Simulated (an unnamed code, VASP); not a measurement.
# H23C21 (amorphous polystyrene at 300 K) in two plane-wave programs, part 2 of 2

Aim: how closely do two programs agree when they are given the same cell, functional and k mesh? Of the first pair: The structure shown is the start of the unnamed-code relaxation below; VASP solves that cell, so the two are compared at the walk's first step.

VASP 6.6.1 and the unnamed code.

So far. Step 3 (VASP: single point, PBE with D4, start cell, pair 1): The run ends at a pressure of 3.95 GPa, with forces up to 0.41 eV/Å.

### 6. VASP: single point, PBE with D4, start cell, pair 2

Level of this step: PBE with D4; plane waves and PAW (C, H) (VASP).

The same cell, functional, mesh and smearing now go to VASP, with its own data sets.

Input file INCAR:

```
SYSTEM = H23C21
PREC = Accurate
ENCUT = 520
EDIFF = 1E-06
NELM = 120
ISMEAR = 0
SIGMA = 0.05
LREAL = Auto
ALGO = Normal
GGA = PE
IVDW = 13
NBANDS = 352
LORBIT = 11
LWAVE = .FALSE.
LCHARG = .FALSE.
ISIF = 2
LASPH = .TRUE.
GGA_COMPAT = .FALSE.
EFERMI = MIDGAP
NCORE = 4
```

Input file POSCAR:

```
H23C21
1.0
   12.4914200000      0.0507300000     -0.1290400000
    0.0507300000     11.8169300000     -0.7386900000
   -0.1290400000     -0.7386900000     12.1001800000
C H
84 92
Direct
    0.8260281794      0.4469063570      0.3249882178
    0.9229008943      0.5176030147      0.2983624460
    0.0288027662      0.4482098889      0.2791780677
    0.0592602252      0.3865323934      0.3793641543
    0.0582578021      0.2663506195      0.3714711786
    0.0831067077      0.2097094201      0.4646570829
    0.1103712016      0.2726056890      0.5674389469
    0.1127790016      0.3923724965      0.5763711483
    0.0870777395      0.4485491871      0.4834122559
    0.1190570336      0.5280164977      0.2501370745
    0.2263000031      0.4686638333      0.2153107672
    0.2181476641      0.3877326551      0.1065078379
    0.1602728096      0.4170440735      0.0123343529
    0.1616898474      0.3456705305      0.9103507404
    0.2217790554      0.2436601389      0.9004665780
    0.2791939717      0.2128273702      0.9936910559
    0.2766398875      0.2841175108      0.0956161293
    0.3150572592      0.5592960121      0.2044764094
    0.3937161101      0.5849875392      0.3057169044
    0.4781710255      0.6688897503      0.2764095541
    0.5794086524      0.6297973585      0.2378057106
    0.6562276925      0.7054713794      0.2061708400
    0.6328882158      0.8225590579      0.2131194780
    0.5324401868      0.8631826374      0.2520400907
    0.4560739240      0.7870856082      0.2831663700
    0.3381521917      0.6267274890      0.4168857395
    0.4186175048      0.6597674964      0.5153214295
    0.3650987588      0.7325515048      0.6119364187
    0.2941301645      0.6867018673      0.6838174605
    0.2516134635      0.7551073204      0.7758527913
[... 140 atom lines left out ...]
    0.1951860254      0.9003069546      0.3396093735
    0.2710179671      0.8369573821      0.1500162979
    0.1538778474      0.8337116895      0.9806805259
    0.7842617061      0.9512091458      0.0232269119
    0.7848106655      0.8616871277      0.8936223786
    0.8152073853      0.8022090712      0.0185516397
```

Input file KPOINTS:

```
Automatic mesh
0
Gamma
1 1 1
0 0 0
```

The projector-augmented-wave data sets are C and H (PBE family, release 64).

The run is started by

```
mpirun -np 16 vasp_gam
```

Numbers of over 12 decimals in the logs are rounded to 6 here.

What it wrote:

```text
[... set-up lines as in an earlier step ...]
 entering main loop
       N       E                     dE             d eps       ncg     rms          rms(c)
DAV:   1     0.264891954220E+04    0.26489E+04   -0.21533E+05   712   0.112E+03
DAV:   2    -0.856003537334E+03   -0.35049E+04   -0.32974E+04   888   0.260E+02
DAV:   3    -0.118397166991E+04   -0.32797E+03   -0.32450E+03   888   0.794E+01
DAV:   4    -0.119242763243E+04   -0.84560E+01   -0.84314E+01   920   0.145E+01
[...]
DAV:  17    -0.109624564946E+04    0.22108E-05   -0.11448E-05   928   0.111E-02    0.330E-03
DAV:  18    -0.109624565020E+04   -0.73627E-06   -0.10362E-05   888   0.622E-03    0.325E-03
DAV:  19    -0.109624564998E+04    0.21319E-06   -0.10942E-06   528   0.197E-03
   1 F= -.11070248E+04 E0= -.11070248E+04  d E =0.000000E+00
```

Hardware: 16 MPI ranks of Intel Xeon 6975P-C (Granite Rapids), shared host.

Parts of OUTCAR (step 6):

```text
  FREE ENERGIE OF THE ION-ELECTRON SYSTEM (eV)
  ---------------------------------------------------
  free  energy   TOTEN  =     -1107.0247775388 eV

  energy  without entropy=    -1107.0247775388  energy(sigma->0) =    -1107.02477754
```

The run ends at a pressure of -3.36 GPa, with forces up to 0.35 eV/Å.

### 7. Side by side

Forces on 10 of the 176 atoms, those with the largest forces and the largest differences (eV/Å; atoms numbered as in POSCAR):

```
atom         unnamed x, y, z            VASP x, y, z
  C6     0.012, 0.283, 0.016     0.017, 0.239, 0.020
 C23   -0.195, -0.189, 0.092   -0.166, -0.161, 0.085
 C36    -0.098, 0.051, 0.200    -0.085, 0.044, 0.159
H100    0.188, -0.114, 0.286    0.179, -0.109, 0.274
H102    -0.194, 0.308, 0.007    -0.183, 0.291, 0.008
H103   -0.184, 0.115, -0.291   -0.176, 0.110, -0.277
H108    -0.323, 0.117, 0.118    -0.307, 0.111, 0.113
H115     0.086, 0.351, 0.032     0.082, 0.334, 0.031
H161  -0.218, -0.249, -0.145  -0.207, -0.236, -0.137
H162   -0.337, -0.045, 0.119   -0.318, -0.042, 0.113
```

The forces differ by 14 meV/Å r.m.s., which is 8.6 % of the r.m.s. force of 0.158 eV/Å (both taken over all components).

### 8. The unnamed code: single point, PBE with D4, pair 3

A single point takes one fixed geometry, so differences don't come from the geometry; what else differs is listed under the comparison. The cell compared in this pair holds 1851.57 Å³, against 1779.08 Å³ for the pair before.

The cell is taken from a series of runs on this material, whose earlier steps may have relaxed, scaled, displaced or heated it; both programs get it as it stands.

Input file input.yaml:

```yaml
crystal:
  lattice:
    - [12.27948, 0.0, 0.0]
    - [0.0, 12.27948, 0.0]
    - [0.0, 0.0, 12.27948]
  atoms:
    - { symbol: C, position: [0.84203, 0.45503, 0.40267] }
    - { symbol: C, position: [0.93548, 0.52041, 0.36219] }
    - { symbol: C, position: [0.02979, 0.45778, 0.31889] }
    - { symbol: C, position: [0.07587, 0.38477, 0.41574] }
    - { symbol: C, position: [0.08888, 0.27312, 0.39788] }
    - { symbol: C, position: [0.13692, 0.20326, 0.47429] }
    - { symbol: C, position: [0.16194, 0.24621, 0.57602] }
    - { symbol: C, position: [0.14278, 0.35488, 0.59631] }
    - { symbol: C, position: [0.09742, 0.42619, 0.51836] }
    - { symbol: C, position: [0.11512, 0.54149, 0.28914] }
    - { symbol: C, position: [0.21459, 0.48635, 0.23347] }
    - { symbol: C, position: [0.19505, 0.43609, 0.1211] }
    - { symbol: C, position: [0.13136, 0.48384, 0.03772] }
    - { symbol: C, position: [0.11918, 0.43108, 0.94149] }
    - { symbol: C, position: [0.15673, 0.32512, 0.92202] }
    - { symbol: C, position: [0.21181, 0.27244, 0.00213] }
    - { symbol: C, position: [0.22963, 0.3246, 0.10375] }
    - { symbol: C, position: [0.29909, 0.57596, 0.21616] }
    - { symbol: C, position: [0.37782, 0.58234, 0.31524] }
    - { symbol: C, position: [0.47664, 0.64942, 0.28582] }
    - { symbol: C, position: [0.56795, 0.58805, 0.26678] }
    - { symbol: C, position: [0.66272, 0.64566, 0.23643] }
    - { symbol: C, position: [0.664, 0.75656, 0.22751] }
    - { symbol: C, position: [0.57321, 0.81759, 0.25013] }
    - { symbol: C, position: [0.47609, 0.76119, 0.27757] }
    - { symbol: C, position: [0.32676, 0.61624, 0.42483] }
    - { symbol: C, position: [0.40588, 0.65601, 0.51281] }
    - { symbol: C, position: [0.34086, 0.70986, 0.59919] }
    - { symbol: C, position: [0.25764, 0.65028, 0.65117] }
    - { symbol: C, position: [0.20274, 0.70506, 0.73903] }
[... 140 atom lines left out ...]
    - { symbol: H, position: [0.20131, 0.89048, 0.33056] }
    - { symbol: H, position: [0.28377, 0.81905, 0.15753] }
    - { symbol: H, position: [0.16035, 0.80033, 0.99778] }
    - { symbol: H, position: [0.81528, 0.92705, 0.02258] }
    - { symbol: H, position: [0.81874, 0.85414, 0.89487] }
    - { symbol: H, position: [0.86268, 0.78538, 0.01396] }
kpoints:
  mp_grid: { grid: [1, 1, 1] }
hamiltonian:
  xc: pbe
  dispersion: d4
scf:
  occupations: { method: gaussian, width: 0.05 }
output:
  forces: true
```

The run is started by

```
dft run input.yaml --threads 4 --pin off --max-ram 8192MiB --backend cpu --events-out ev --progress --plain --runs-dir out
```

What it wrote:

```text
[...]
Crystal: 176 atoms, lattice volume = 1851.569 Å³
Basis set: ecut = 420 eV, 36257 PW (Γ), exchange–correlation on 180×180×180 points (8 copies of the dense FFT grid, shifted against one another)
Bands: 390, of which v1, the nominal top of the filled ones, is band 214 counted from 1 (213 counted from 0)
Symmetry: 1 space group operations
[...]
k-points: 1
[...]
atom  12  C     -0.82675058    -2.67433801     0.80810319
  atom  13  C      2.11223819    -0.87200472     1.70421108
  atom  14  C     -0.52695522    -0.28903338    -1.50736030
[...]
atom 173  H     -0.07163828     0.19289959     0.09055857
  atom 174  H      0.69742193    -1.38212253    -0.99607343
  atom 175  H     -0.15908441    -0.07354972    -0.71258213
  atom 176  H     -0.02893520     0.30458980    -0.19927016
  max |Σ_I F_I| component: 5.47e-5 eV/Å
[key lines of the parts left out:]
SCF converged after 9 iterations
Free energy (F): -22553.663775 eV
Fermi energy:    1.533113 eV
```

The job ended after 10 s (4 threads of Intel Xeon 6975P-C (Granite Rapids), shared host; peak memory 2.3 GiB).

### 9. VASP: single point, PBE with D4, pair 3

The same cell, functional, mesh and smearing now go to VASP, with its own data sets.

INCAR is that of step 6.

Input file POSCAR:

```
H23C21
1.0
   12.2794800000      0.0000000000      0.0000000000
    0.0000000000     12.2794800000      0.0000000000
    0.0000000000      0.0000000000     12.2794800000
C H
84 92
Direct
    0.8420300000      0.4550300000      0.4026700000
    0.9354800000      0.5204100000      0.3621900000
    0.0297900000      0.4577800000      0.3188900000
    0.0758700000      0.3847700000      0.4157400000
    0.0888800000      0.2731200000      0.3978800000
    0.1369200000      0.2032600000      0.4742900000
    0.1619400000      0.2462100000      0.5760200000
    0.1427800000      0.3548800000      0.5963100000
    0.0974200000      0.4261900000      0.5183600000
    0.1151200000      0.5414900000      0.2891400000
    0.2145900000      0.4863500000      0.2334700000
    0.1950500000      0.4360900000      0.1211000000
    0.1313600000      0.4838400000      0.0377200000
    0.1191800000      0.4310800000      0.9414900000
    0.1567300000      0.3251200000      0.9220200000
    0.2118100000      0.2724400000      0.0021300000
    0.2296300000      0.3246000000      0.1037500000
    0.2990900000      0.5759600000      0.2161600000
    0.3778200000      0.5823400000      0.3152400000
    0.4766400000      0.6494200000      0.2858200000
    0.5679500000      0.5880500000      0.2667800000
    0.6627200000      0.6456600000      0.2364300000
    0.6640000000      0.7565600000      0.2275100000
    0.5732100000      0.8175900000      0.2501300000
    0.4760900000      0.7611900000      0.2775700000
    0.3267600000      0.6162400000      0.4248300000
    0.4058800000      0.6560100000      0.5128100000
    0.3408600000      0.7098600000      0.5991900000
    0.2576400000      0.6502800000      0.6511700000
    0.2027400000      0.7050600000      0.7390300000
[... 140 atom lines left out ...]
    0.2013100000      0.8904800000      0.3305600000
    0.2837700000      0.8190500000      0.1575300000
    0.1603500000      0.8003300000      0.9977800000
    0.8152800000      0.9270500000      0.0225800000
    0.8187400000      0.8541400000      0.8948700000
    0.8626800000      0.7853800000      0.0139600000
```

KPOINTS is that of step 6.

The run is started by

```
mpirun -np 16 vasp_gam
```

What it wrote:

```text
[... set-up lines as in an earlier step ...]
 entering main loop
       N       E                     dE             d eps       ncg     rms          rms(c)
DAV:   1     0.272619020295E+04    0.27262E+04   -0.21424E+05   720   0.111E+03
DAV:   2    -0.849454129150E+03   -0.35756E+04   -0.33631E+04   896   0.262E+02
DAV:   3    -0.118811355628E+04   -0.33866E+03   -0.33513E+03   904   0.806E+01
DAV:   4    -0.119696840743E+04   -0.88549E+01   -0.88310E+01   888   0.149E+01
[...]
DAV:  17    -0.109005525746E+04    0.23631E-05   -0.24184E-05   952   0.141E-02    0.453E-03
DAV:  18    -0.109005525747E+04   -0.10637E-07   -0.13445E-05   864   0.685E-03    0.355E-03
DAV:  19    -0.109005525705E+04    0.42291E-06   -0.10668E-06   632   0.250E-03
   1 F= -.11006281E+04 E0= -.11006281E+04  d E =0.000000E+00
```

Parts of OUTCAR (step 9):

```text
  FREE ENERGIE OF THE ION-ELECTRON SYSTEM (eV)
  ---------------------------------------------------
  free  energy   TOTEN  =     -1100.6281230311 eV

  energy  without entropy=    -1100.6281230311  energy(sigma->0) =    -1100.62812303
```

The run ends at a pressure of 1.86 GPa, with forces up to 4.4 eV/Å.

### 10. Comparison

Both answers:

```
              quantity  unnamed  VASP  difference
gap on the k mesh (eV)   3.873  3.872      +0.001
```

Forces on 8 of the 176 atoms, those with the largest forces and the largest differences (eV/Å; atoms numbered as in POSCAR):

```
atom        unnamed x, y, z           VASP x, y, z
 C21   2.003, 2.416, -0.962   2.004, 2.366, -0.953
 C33    1.413, 3.240, 2.513    1.429, 3.264, 2.497
 C42    0.868, 3.008, 2.032    0.880, 3.009, 2.014
 C43   -2.803, 1.669, 0.061   -2.791, 1.663, 0.047
 C51   1.834, 1.489, -0.447   1.805, 1.458, -0.432
 C63  -0.408, -3.059, 1.842  -0.412, -3.079, 1.859
 C64   0.434, 3.023, -2.563   0.431, 3.056, -2.533
 C79  3.222, -1.146, -0.115  3.183, -1.126, -0.119
```

The forces differ by 14 meV/Å r.m.s., which is 1.5 % of the r.m.s. force of 0.918 eV/Å (both taken over all components). A gap on the mesh is an upper bound, since the band edges may lie between its points.

### 11. Outcome

```json
{
 "r.m.s. force difference (single point, PBE with D4, start cell, pair 1)": "14 meV/Å",
 "r.m.s. force difference (single point, PBE with D4, start cell, pair 2)": "14 meV/Å",
 "r.m.s. force difference (single point, PBE with D4, pair 3)": "1.5 % of the r.m.s. force"
}
```

The r.m.s. force difference is 14 meV/Å (single point, PBE with D4, start cell, pair 1), beyond the 12 meV/Å picked in this series as the mark of a large difference. What causes the difference of the single point, PBE with D4, start cell, pair 1 pair stays open here. What causes the difference of the single point, PBE with D4, start cell, pair 2 pair stays open here. 8 further pairs of this series are not shown here. Such differences can come from data sets, numerical settings and the points named under the comparisons, not from the functional's error against experiment.

[Lines on the potential files, build, host, timing and source positions are cut from VASP's logs without a mark.]

[Logs are printed without paths, hosts, clocks, repeated set-up lines and the standing remarks that a program may print on its own settings, such as how far it seeks lower states.]

[Hosts, paths, dates, database ids (printed as entryN), source tags and the programs' standing remarks are cut or masked in the printed files.]

[VASP runs that did not converge can be left out without a line of their own.]
